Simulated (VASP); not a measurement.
Method: PBE GGA, VASP's PBE PAW potentials (set 64) (plane waves; VASP 6.6.1).

A VASP calculation is set up with these files.

**INCAR**
```
SYSTEM  =  NiSb
PREC  =  Accurate; ENCUT  =  300; LREAL  =  .FALSE.
LASPH  =  .TRUE.
EDIFF  =  1E-6; NELM  =  100; ALGO  =  Normal
LMAXMIX  =  4
ISMEAR  =  -1; SIGMA  =  0.05
GGA  =  PE
MAGMOM  =  4*2.0 4*0.0
ISPIN  =  2
IBRION  =  2; NSW  =  50; ISIF  =  2
EDIFFG  =  -0.1
LWAVE  =  .FALSE.; LCHARG  =  .FALSE.; LORBIT  =  11
```

File KPOINTS:
```
Regular mesh
0
gamma
  4 4 1
0.5 0.5 0.5
```

### POSCAR
```
NiSb
1
    3.6462410000     0.0000000000     0.0000000000
   -1.8231200000     3.1577360000     0.0000000000
    0.0000000000     0.0000000000    12.3010530000
Ni Sb
4 4
Direct
  0.3491620000   0.7008780000   0.1269780000
  0.6517270000   0.3187180000   0.6249160000
  0.6445740000   0.3191400000   0.8755450000
  0.3438020000   0.6726680000   0.3753290000
 -0.0007920000   0.0010230000   0.0036330000
  0.0157840000   0.0071190000   0.4944540000
  0.3135490000   0.6540150000   0.7475440000
  0.6821950000   0.3264380000   0.2516010000
```

POTCAR, in this order: Ni Sb (PBE.64 set). Program: vasp_std.

The run wrote:

OSZICAR:
```
       N       E                     dE             d eps       ncg     rms          rms(c)
DAV:   1     0.300461999291E+03    0.30046E+03   -0.17096E+04  3840   0.100E+03
DAV:   2    -0.205141226882E+02   -0.32098E+03   -0.30857E+03  3928   0.274E+02
DAV:   3    -0.395994073704E+02   -0.19085E+02   -0.18260E+02  4472   0.798E+01
DAV:   4    -0.400812944638E+02   -0.48189E+00   -0.48040E+00  4336   0.124E+01
DAV:   5    -0.400942128995E+02   -0.12918E-01   -0.12914E-01  4664   0.214E+00    0.233E+01
DAV:   6    -0.485984850738E+02   -0.85043E+01   -0.76820E+01  4480   0.108E+02    0.298E+01
DAV:   7    -0.379619905117E+02    0.10636E+02   -0.28056E+01  4360   0.800E+01    0.741E+00
DAV:   8    -0.385843118873E+02   -0.62232E+00   -0.61977E+00  5216   0.206E+01    0.638E+00
DAV:   9    -0.389741275811E+02   -0.38982E+00   -0.33147E+00  4880   0.344E+01    0.754E+00
DAV:  10    -0.385685296981E+02    0.40560E+00   -0.16378E+00  4904   0.264E+01    0.237E+00
DAV:  11    -0.387260381030E+02   -0.15751E+00   -0.58939E-01  5528   0.144E+01    0.334E+00
DAV:  12    -0.387107733170E+02    0.15265E-01   -0.31909E-01  4856   0.116E+01    0.133E+00
DAV:  13    -0.387846657107E+02   -0.73892E-01   -0.14814E-01  5720   0.643E+00    0.161E+00
DAV:  14    -0.387891124438E+02   -0.44467E-02   -0.14272E-01  5096   0.763E+00    0.951E-01
DAV:  15    -0.387954459107E+02   -0.63335E-02   -0.29796E-02  5320   0.261E+00    0.203E-01
DAV:  16    -0.387958646540E+02   -0.41874E-03   -0.45137E-03  5664   0.646E-01    0.963E-02
DAV:  17    -0.387959375681E+02   -0.72914E-04   -0.59029E-04  4448   0.279E-01    0.659E-02
DAV:  18    -0.387959305531E+02    0.70150E-05   -0.87478E-05  4488   0.125E-01    0.325E-02
DAV:  19    -0.387959293008E+02    0.12523E-05   -0.11762E-05  4456   0.461E-02    0.150E-02
DAV:  20    -0.387959282790E+02    0.10218E-05   -0.26183E-06  3192   0.203E-02    0.681E-03
DAV:  21    -0.387959286538E+02   -0.37472E-06   -0.67747E-07  2360   0.779E-03
   1 F= -.38795929E+02 E0= -.38772199E+02  d E =-.387959E+02  mag=     0.0000
       N       E                     dE             d eps       ncg     rms          rms(c)
DAV:   1    -0.388932182197E+02   -0.97290E-01   -0.21919E+01  3840   0.211E+01    0.802E-01
DAV:   2    -0.389140618484E+02   -0.20844E-01   -0.22861E-01  4688   0.416E+00    0.825E-01
DAV:   3    -0.389086184960E+02    0.54434E-02   -0.41810E-02  4864   0.324E+00    0.448E-01
DAV:   4    -0.389091030259E+02   -0.48453E-03   -0.19026E-02  4832   0.296E+00    0.475E-01
DAV:   5    -0.389071483917E+02    0.19546E-02   -0.70261E-03  4704   0.180E+00    0.159E-01
DAV:   6    -0.389071579147E+02   -0.95230E-05   -0.15427E-03  5584   0.438E-01    0.105E-01
DAV:   7    -0.389071094057E+02    0.48509E-04   -0.52656E-04  5056   0.561E-01    0.746E-02
DAV:   8    -0.389070631128E+02    0.46293E-04   -0.22433E-04  5456   0.267E-01    0.330E-02
DAV:   9    -0.389070597649E+02    0.33480E-05   -0.85266E-05  5256   0.168E-01    0.231E-02
DAV:  10    -0.389070554861E+02    0.42788E-05   -0.19608E-05  4912   0.800E-02    0.780E-03
DAV:  11    -0.389070546852E+02    0.80088E-06   -0.56025E-06  4192   0.205E-02
   2 F= -.38907055E+02 E0= -.38883210E+02  d E =-.111126E+00  mag=     0.0000
       N       E                     dE             d eps       ncg     rms          rms(c)
DAV:   1    -0.388956515889E+02    0.11404E-01   -0.15583E+02  3840   0.605E+01    0.215E+00
DAV:   2    -0.390671812312E+02   -0.17153E+00   -0.18758E+00  5312   0.114E+01    0.224E+00
DAV:   3    -0.390329129702E+02    0.34268E-01   -0.35991E-01  4880   0.107E+01    0.143E+00
DAV:   4    -0.390281790216E+02    0.47339E-02   -0.16474E-01  5104   0.817E+00    0.116E+00
DAV:   5    -0.390164568869E+02    0.11722E-01   -0.43635E-02  4880   0.393E+00    0.445E-01
DAV:   6    -0.390240049386E+02   -0.75481E-02   -0.39858E-02  5680   0.394E+00    0.977E-01
DAV:   7    -0.390155490438E+02    0.84559E-02   -0.29115E-02  5168   0.353E+00    0.117E-01
DAV:   8    -0.390156542748E+02   -0.10523E-03   -0.27460E-03  4960   0.443E-01    0.891E-02
DAV:   9    -0.390156276017E+02    0.26673E-04   -0.30040E-04  5024   0.364E-01    0.560E-02
DAV:  10    -0.390156020366E+02    0.25565E-04   -0.81344E-05  5424   0.213E-01    0.310E-02
DAV:  11    -0.390155887006E+02    0.13336E-04   -0.67823E-05  5136   0.904E-02    0.127E-02
DAV:  12    -0.390155880027E+02    0.69783E-06   -0.81170E-06  4400   0.388E-02
   3 F= -.39015588E+02 E0= -.38994213E+02  d E =-.219659E+00  mag=     0.0000
       N       E                     dE             d eps       ncg     rms          rms(c)
DAV:   1    -0.390165358486E+02   -0.94715E-03   -0.28298E+00  3840   0.751E+00    0.249E-01
DAV:   2    -0.390180553927E+02   -0.15195E-02   -0.18370E-02  4592   0.988E-01    0.147E-01
DAV:   3    -0.390183544455E+02   -0.29905E-03   -0.31671E-03  4896   0.105E+00    0.232E-01
DAV:   4    -0.390179739742E+02    0.38047E-03   -0.24502E-03  4864   0.103E+00    0.111E-01
DAV:   5    -0.390178970172E+02    0.76957E-04   -0.59229E-04  5280   0.428E-01    0.661E-02
DAV:   6    -0.390179426726E+02   -0.45655E-04   -0.47470E-04  5216   0.464E-01    0.924E-02
DAV:   7    -0.390178587038E+02    0.83969E-04   -0.27117E-04  4848   0.360E-01    0.800E-03
DAV:   8    -0.390178605049E+02   -0.18011E-05   -0.27600E-05  4544   0.390E-02    0.842E-03
DAV:   9    -0.390178604171E+02    0.87864E-07   -0.38700E-06  3536   0.484E-02
   4 F= -.39017860E+02 E0= -.38995785E+02  d E =-.221932E+00  mag=     0.0000
       N       E                     dE             d eps       ncg     rms          rms(c)
DAV:   1    -0.390393934550E+02   -0.21533E-01   -0.10235E+01  3840   0.144E+01    0.514E-01
DAV:   2    -0.390480721470E+02   -0.86787E-02   -0.97794E-02  4624   0.275E+00    0.510E-01
DAV:   3    -0.390471800460E+02    0.89210E-03   -0.21537E-02  4720   0.275E+00    0.433E-01
DAV:   4    -0.390465761285E+02    0.60392E-03   -0.12267E-02  4816   0.234E+00    0.313E-01
DAV:   5    -0.390457479880E+02    0.82814E-03   -0.30711E-03  4752   0.106E+00    0.128E-01
DAV:   6    -0.390462046680E+02   -0.45668E-03   -0.19034E-03  5344   0.118E+00    0.261E-01
DAV:   7    -0.390456647642E+02    0.53990E-03   -0.12115E-03  5088   0.958E-01    0.374E-02
DAV:   8    -0.390456659604E+02   -0.11961E-05   -0.16024E-04  5920   0.148E-01    0.206E-02
DAV:   9    -0.390456641029E+02    0.18574E-05   -0.22107E-05  5008   0.890E-02    0.106E-02
DAV:  10    -0.390456626779E+02    0.14250E-05   -0.62316E-06  4208   0.433E-02    0.652E-03
DAV:  11    -0.390456623194E+02    0.35848E-06   -0.26457E-06  2864   0.196E-02
   5 F= -.39045662E+02 E0= -.39024643E+02  d E =-.278019E-01  mag=     0.0000
       N       E                     dE             d eps       ncg     rms          rms(c)
DAV:   1    -0.390486455282E+02   -0.29829E-02   -0.49255E+00  3840   0.998E+00    0.345E-01
DAV:   2    -0.390522827572E+02   -0.36372E-02   -0.41972E-02  4608   0.171E+00    0.295E-01
DAV:   3    -0.390522886974E+02   -0.59402E-05   -0.81428E-03  4848   0.175E+00    0.304E-01
DAV:   4    -0.390518730925E+02    0.41560E-03   -0.45386E-03  4912   0.157E+00    0.199E-01
DAV:   5    -0.390515431808E+02    0.32991E-03   -0.11810E-03  5040   0.692E-01    0.848E-02
DAV:   6    -0.390517763437E+02   -0.23316E-03   -0.92306E-04  5472   0.801E-01    0.182E-01
DAV:   7    -0.390515078006E+02    0.26854E-03   -0.57872E-04  5040   0.671E-01    0.241E-02
DAV:   8    -0.390515084712E+02   -0.67056E-06   -0.70344E-05  5632   0.887E-02    0.111E-02
DAV:   9    -0.390515083464E+02    0.12480E-06   -0.82164E-06  4240   0.539E-02
   6 F= -.39051508E+02 E0= -.39031311E+02  d E =-.336479E-01  mag=     0.0000
```

**OUTCAR**
```
------------------------ aborting loop because EDIFF is reached ----------------------------------------
  FORCE on cell =-STRESS in cart. coord.  units (eV):
  Direction    XX          YY          ZZ          XY          YZ          ZX
  --------------------------------------------------------------------------------------
  Total        4.4951116      4.0906995     -0.4290338      0.2446905     -0.0182119     -0.0124231
  in kB       50.8496053     46.2748146     -4.8533166      2.7679879     -0.2060166     -0.1405321
  external PRESSURE =      30.7570344 kB  Pullay stress =       0.0000000 kB
  volume of cell :      141.63
      direct lattice vectors                 reciprocal lattice vectors
     3.646241000  0.000000000  0.000000000     0.274255048  0.158341249  0.000000000
    -1.823120000  3.157736000  0.000000000     0.000000000  0.316682585  0.000000000
     0.000000000  0.000000000 12.301053000     0.000000000  0.000000000  0.081293853
 POSITION                                       TOTAL-FORCE (eV/Angst)
 -----------------------------------------------------------------------------------
      0.01707      2.12768      1.68911         0.005115     -0.013897     -0.072610
      1.80721      1.02477      7.81349        -0.001498      0.036618      0.037312
      1.78936      1.02908     10.62479         0.051819      0.028157      0.004273
      0.03633      2.12960      4.47384        -0.062586     -0.040783      0.024583
      3.63050      0.01259      0.01349         0.030001     -0.026244     -0.023921
     -1.81451      3.15115      6.13992         0.000044      0.015911      0.009066
     -0.02663      2.07870      9.22076         0.020136      0.019650      0.005474
      1.85316      1.07738      3.07828        -0.043030     -0.019411      0.015823
 -----------------------------------------------------------------------------------
    total drift:                                0.000045     -0.000313      0.001102
  FREE ENERGIE OF THE ION-ELECTRON SYSTEM (eV)
  ---------------------------------------------------
  free  energy   TOTEN  =       -39.0515083464 eV

  energy  without entropy=      -39.0111131543  energy(sigma->0) =      -39.03131075

 total charge

# of ion       s       p       d       tot
------------------------------------------
    1        0.461   0.417   8.463   9.341
    2        0.458   0.409   8.462   9.330
    3        0.457   0.407   8.462   9.325
    4        0.461   0.417   8.464   9.341
    5        1.158   1.165   0.058   2.382
    6        1.156   1.171   0.059   2.386
    7        1.142   1.255   0.082   2.478
    8        1.141   1.261   0.084   2.485
--------------------------------------------------
tot          6.433   6.502  34.133  47.068

 magnetization (x)

# of ion       s       p       d       tot
------------------------------------------
    1       -0.000  -0.000   0.000   0.000
    2        0.000   0.000  -0.000   0.000
    3       -0.000   0.000  -0.000  -0.000
    4       -0.000   0.000   0.000   0.000
    5       -0.000  -0.000  -0.000  -0.000
    6       -0.000   0.000   0.000   0.000
    7       -0.000   0.000   0.000   0.000
    8       -0.000  -0.000  -0.000  -0.000
--------------------------------------------------
tot         -0.000   0.000   0.000   0.000

 reached required accuracy - stopping structural energy minimisation
```
(Selected blocks of OUTCAR.)

### CONTCAR
```
NiSb
   1.00000000000000
     3.6462409999999998    0.0000000000000000    0.0000000000000000
    -1.8231200000000001    3.1577359999999999    0.0000000000000000
     0.0000000000000000    0.0000000000000000   12.3010529999999996
  Ni              Sb
     4     4
Direct
     0.3415817477699802    0.6737992544318585    0.1373141344883232
     0.6578984734131859    0.3245257233188041    0.6351889031533160
     0.6536860579376237    0.3258915992419085    0.8637300240750956
     0.3471659313048737    0.6744072816633658    0.3636958650544906
     0.9976774063686973    0.0039866839504893    0.0010967373843207
     0.0013174893398549    0.9979128858282842    0.4991376751239779
     0.3218414228019616    0.6582890973149985    0.7495914281203604
     0.6788324710638203    0.3411864742503005    0.2502452326001156
```

At this cut-off the stress carries a Pulay error, which pulls relaxed volumes low.

The structure was generated: NiSb was put into an ordered model structure, which need not be its known phase. In the starting cell atoms are displaced from their ideal sites. This run relaxes the ions in a fixed cell. The k-mesh is coarse (spacing up to 0.51 per Å, 2π included), so the numbers may not be converged in it. The run is one of a series of settings (EDIFFG = -0.1, IBRION = 2, NSW = 50 against the base run), some of them coarse on purpose.
